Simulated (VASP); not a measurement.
Level of theory: r2SCAN meta-GGA, VASP's PBE PAW potentials (set 64) (plane waves; VASP).

VASP ran on this input.

### KPOINTS
```
Automatic
0
G
  8 8 8
```

**INCAR**
```
SYSTEM = PbS
PREC = Accurate
ENCUT = 480
EDIFF = 1E-7
NELM = 100
ALGO = Normal
LREAL = .FALSE.
LASPH = .TRUE.
ISMEAR = 0
SIGMA = 0.05
METAGGA = R2SCAN
LMIXTAU = .TRUE.
LMAXMIX = 4
LWAVE = .FALSE.
LCHARG = .FALSE.
ISIF = 2
```

### POSCAR
```
PbS
1
   -0.0000000000     2.9861293047     2.9861293047
    2.9861293047    -0.0000000000     2.9861293047
    2.9861293047     2.9861293047     0.0000000000
Pb S
1 1
Direct
  0.0000000000   0.0000000000   0.0000000000
  0.5125580630   0.4874419370   0.5125580630
```

POTCAR, in this order: Pb_d S (PBE.64 set). Program: vasp_std.

The run wrote:

**OUTCAR**
```
 ion  position               nearest neighbor table
   1  0.000  0.000  0.000-   2 2.91   2 2.99   2 2.99   2 2.99   2 2.99   2 3.06
   2  0.513  0.487  0.513-   1 2.91   1 2.99   1 2.99   1 2.99   1 2.99   1 3.06
  LATTYP: Found a face centered cubic cell.
 ALAT       =     5.9722586094
 Subroutine PRICEL returns:
 Original cell was already a primitive cell.
 Subroutine GETGRP returns: Found  8 space group operations
The static configuration has the point symmetry C_4v.
The dynamic configuration has the point symmetry C_4v.
 Subroutine INISYM returns: Found  8 space group operations
 Subroutine IBZKPT returns following result:
 Found     59 irreducible k-points:

 Following reciprocal coordinates:
            Coordinates               Weight
  0.000000  0.000000  0.000000      1.000000
  0.125000  0.000000  0.000000      8.000000
  0.250000  0.000000  0.000000      8.000000
  0.375000  0.000000  0.000000      8.000000
  0.500000  0.000000  0.000000      4.000000
  0.125000  0.125000  0.000000      4.000000
  0.125000  0.000000  0.125000      2.000000
  0.250000  0.125000  0.000000     16.000000
  0.125000  0.000000  0.250000      8.000000
  0.375000  0.125000  0.000000     16.000000
  0.125000  0.000000  0.375000      8.000000
  0.500000  0.125000  0.000000     16.000000
  0.125000  0.000000  0.500000      8.000000
 -0.375000  0.125000  0.000000     16.000000
  0.125000  0.000000 -0.375000      8.000000
 -0.250000  0.125000  0.000000     16.000000
  0.125000  0.000000 -0.250000      8.000000
 -0.125000  0.125000  0.000000      8.000000
  0.125000  0.000000 -0.125000      4.000000
  0.250000  0.250000  0.000000      4.000000
  0.250000  0.000000  0.250000      2.000000
  0.375000  0.250000  0.000000     16.000000
  0.250000  0.000000  0.375000      8.000000
  0.500000  0.250000  0.000000     16.000000
...
```

### OSZICAR
```
       N       E                     dE             d eps       ncg     rms          rms(c)
DAV:   1     0.100518914934E+03    0.10052E+03   -0.96208E+03  1658   0.144E+03
DAV:   2    -0.574431748103E+02   -0.15796E+03   -0.15387E+03  1778   0.355E+02
DAV:   3    -0.703743330748E+02   -0.12931E+02   -0.12810E+02  2218   0.106E+02
DAV:   4    -0.706959543591E+02   -0.32162E+00   -0.32143E+00  1788   0.201E+01
DAV:   5    -0.707099032787E+02   -0.13949E-01   -0.13949E-01  2378   0.409E+00    0.455E+00
DAV:   6    -0.654453101151E+02    0.52646E+01   -0.29311E+00  2018   0.329E+01    0.397E+00
DAV:   7    -0.654984566140E+02   -0.53146E-01   -0.72776E-01  1700   0.114E+01    0.217E+00
DAV:   8    -0.654901228268E+02    0.83338E-02   -0.67872E-01  1652   0.723E+00    0.810E-01
DAV:   9    -0.656080312500E+02   -0.11791E+00   -0.24285E-01  1664   0.444E+00    0.636E-01
DAV:  10    -0.656055600427E+02    0.24712E-02   -0.35672E-02  1856   0.215E+00    0.392E-01
DAV:  11    -0.656088391855E+02   -0.32791E-02   -0.15154E-02  1706   0.116E+00    0.905E-02
DAV:  12    -0.656105132429E+02   -0.16741E-02   -0.59360E-03  1712   0.863E-01    0.155E-01
DAV:  13    -0.656104825635E+02    0.30679E-04   -0.60351E-04  1826   0.235E-01    0.959E-02
DAV:  14    -0.656112997048E+02   -0.81714E-03   -0.44651E-04  1730   0.241E-01    0.385E-02
DAV:  15    -0.656114898963E+02   -0.19019E-03   -0.30204E-04  1772   0.210E-01    0.169E-02
DAV:  16    -0.656114901300E+02   -0.23369E-06   -0.17975E-05  2090   0.451E-02    0.420E-03
DAV:  17    -0.656114957216E+02   -0.55916E-05   -0.73206E-06  1760   0.286E-02    0.252E-03
DAV:  18    -0.656114948619E+02    0.85963E-06   -0.20983E-07  2060   0.457E-03    0.140E-03
DAV:  19    -0.656114956607E+02   -0.79876E-06   -0.10011E-06  1724   0.103E-02    0.336E-04
DAV:  20    -0.656114952621E+02    0.39862E-06   -0.80769E-08  1150   0.302E-03    0.295E-04
DAV:  21    -0.656114953356E+02   -0.73543E-07   -0.11494E-08   892   0.140E-03
   1 F= -.65611495E+02 E0= -.65611495E+02  d E =-.287681E-12
```

File OUTCAR:
```
------------------------ aborting loop because EDIFF is reached ----------------------------------------
  FORCE on cell =-STRESS in cart. coord.  units (eV):
  Direction    XX          YY          ZZ          XY          YZ          ZX
  --------------------------------------------------------------------------------------
  Total        0.0216911      0.0880653      0.0216911      0.0000000      0.0000000      0.0000000
  in kB        0.6525845      2.6494732      0.6525845      0.0000000      0.0000000      0.0000000
  external PRESSURE =       1.3182141 kB  Pullay stress =       0.0000000 kB
  volume of cell :       53.25
      direct lattice vectors                 reciprocal lattice vectors
     0.000000000  2.986129305  2.986129305    -0.167440840  0.167440840  0.167440840
     2.986129305  0.000000000  2.986129305     0.167440840 -0.167440840  0.167440840
     2.986129305  2.986129305  0.000000000     0.167440840  0.167440840 -0.167440840
 POSITION                                       TOTAL-FORCE (eV/Angst)
 -----------------------------------------------------------------------------------
      0.00000      0.00000      0.00000         0.000000      0.020913      0.000000
      2.98613      3.06113      2.98613         0.000000     -0.020913      0.000000
 -----------------------------------------------------------------------------------
    total drift:                                0.000000      0.000034      0.000000
  FREE ENERGIE OF THE ION-ELECTRON SYSTEM (eV)
  ---------------------------------------------------
  free  energy   TOTEN  =       -65.6114953356 eV

  energy  without entropy=      -65.6114953356  energy(sigma->0) =      -65.61149534
```
(Selected blocks of OUTCAR.)

The compound is PbS in the rock salt structure. This cell was strained or had an atom moved on purpose.
